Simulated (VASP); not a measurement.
Level of theory: rev-vdW-DF2, VASP's PBE PAW potentials (set 64) (plane waves; VASP 6.6.1).

Input for VASP

### POSCAR
```
Sb
3.971480
  0.9999999996  -0.5502108647  -0.0034383721
  0.9999999996   0.5502108647  -0.0034383721
  0.7003783952   0.0000000000   0.9012290587
Sb
2
Cartesian
  0.6325575636  -0.0000000000   0.2095000176
  2.0678208308  -0.0000000000   0.6848522970
```

**KPOINTS**
```
k-points along high-symmetry lines
12
Line-mode
Reciprocal
  0.000000   0.000000   0.000000 ! GAMMA
 -0.500000  -0.500000  -0.500000 ! T

 -0.500000  -0.500000  -0.500000 ! T
 -0.239794  -0.760206  -0.500000 ! H_2

  0.239793  -0.500000  -0.239793 ! H_0
 -0.000000  -0.500000  -0.000000 ! L

 -0.000000  -0.500000  -0.000000 ! L
  0.000000   0.000000   0.000000 ! GAMMA

  0.000000   0.000000   0.000000 ! GAMMA
  0.369897  -0.369897   0.000000 ! S_0

 -0.000000  -0.630103  -0.369897 ! S_2
  0.000000  -0.500000  -0.500000 ! F

  0.000000  -0.500000  -0.500000 ! F
  0.000000   0.000000   0.000000 ! GAMMA
```

**INCAR**
```
# general
SYSTEM  =Sb
PREC    =Accurate
ENCUT   =520   # plane-wave cut-off (eV)
LREAL   =.FALSE.
LASPH   =.TRUE.   # aspherical one-centre terms
ICHARG  =11

# electronic loop
EDIFF   =1E-7   # SCF stop (eV)
NELM    =100
ALGO    =Normal   # blocked Davidson
LMAXMIX =4   # l cut-off of mixed one-centre charges

# smearing
ISMEAR  =0   # Gaussian
SIGMA   =0.05   # width (eV)

# functional
GGA     =MK
LUSE_VDW=.TRUE.
AGGAC   =0.0
PARAM1  =0.1234568
PARAM2  =0.7114
ZAB_VDW =-1.8867

# output
LWAVE   =.FALSE.
LCHARG  =.FALSE.
LORBIT  =11   # lm-projected
```

POTCAR, in this order: Sb (PBE.64 set). Program: vasp_std. Read from the step before: CHGCAR.

The resulting files:

**OSZICAR**
```
       N       E                     dE             d eps       ncg     rms          rms(c)
DAV:   1     0.450596864360E+02    0.45060E+02   -0.37064E+03  1512   0.862E+02
DAV:   2    -0.119599479261E+01   -0.46256E+02   -0.45219E+02  2171   0.123E+02
DAV:   3    -0.293210422373E+01   -0.17361E+01   -0.17244E+01  1848   0.289E+01
DAV:   4    -0.294866792623E+01   -0.16564E-01   -0.16550E-01  1980   0.318E+00
DAV:   5    -0.294879034240E+01   -0.12242E-03   -0.12241E-03  1758   0.273E-01
DAV:   6    -0.294879238647E+01   -0.20441E-05   -0.20441E-05  1874   0.309E-02
DAV:   7    -0.294879243625E+01   -0.49778E-07   -0.50255E-07  1851   0.400E-03
   1 F= -.29487924E+01 E0= -.29481589E+01  d E =-.126704E-02
```

File OUTCAR:
```
 val. band max:        6.5166113731   @ k =   0.0000  -0.5000   0.0000

 cond. band min:       6.5764859826   @ k =  -0.4527  -0.5473  -0.5000



 k-point     1 :       0.0000    0.0000    0.0000
  band No.  band energies     occupation
      1      -5.6645      2.00000
      2       1.7877      2.00000
      3       4.8886      2.00000
      4       5.0504      2.00000
      5       5.0504      2.00000
      6       8.9248      0.00000
      7       9.4595      0.00000
      8       9.4595      0.00000
      9      11.9110      0.00000

 k-point     2 :      -0.0455   -0.0455   -0.0455
  band No.  band energies     occupation
      1      -5.6459      2.00000
      2       1.6814      2.00000
      3       4.9604      2.00000
      4       5.0547      2.00000
      5       5.0547      2.00000
      6       8.9044      0.00000
      7       9.3881      0.00000
      8       9.3881      0.00000
      9      11.9287      0.00000

 k-point     3 :      -0.0909   -0.0909   -0.0909
  band No.  band energies     occupation
      1      -5.5905      2.00000
      2       1.3949      2.00000
      3       5.0681      2.00000
      4       5.0681      2.00000
      5       5.1427      2.00000
      6       8.8455      0.00000
      7       9.1912      0.00000
      8       9.1912      0.00000
      9      11.8108      0.00000

 k-point     4 :      -0.1364   -0.1364   -0.1364
  band No.  band energies     occupation
      1      -5.4988      2.00000
      2       0.9925      2.00000
      3       5.0913      2.00000
      4       5.0913      2.00000
      5       5.3710      2.00000
      6       8.7521      0.00000
      7       8.9088      0.00000
      8       8.9088      0.00000
      9      11.6819      0.00000

 k-point     5 :      -0.1818   -0.1818   -0.1818
  band No.  band energies     occupation
      1      -5.3720      2.00000
      2       0.5283      2.00000
      3       5.1259      2.00000
      4       5.1259      2.00000
...
```

The density is held fixed in this step, so its total energy and stress have no physical meaning. Unless said otherwise, spin-orbit coupling is left out, though it shifts the bands of the heavy elements here.

The crystal is Sb in the a7 structure. It was relaxed first. It comes out as a metal, without a gap: the "val. band max" and "cond. band min" in OUTCAR are only the highest filled and lowest empty levels on the path, so their difference is no band gap.
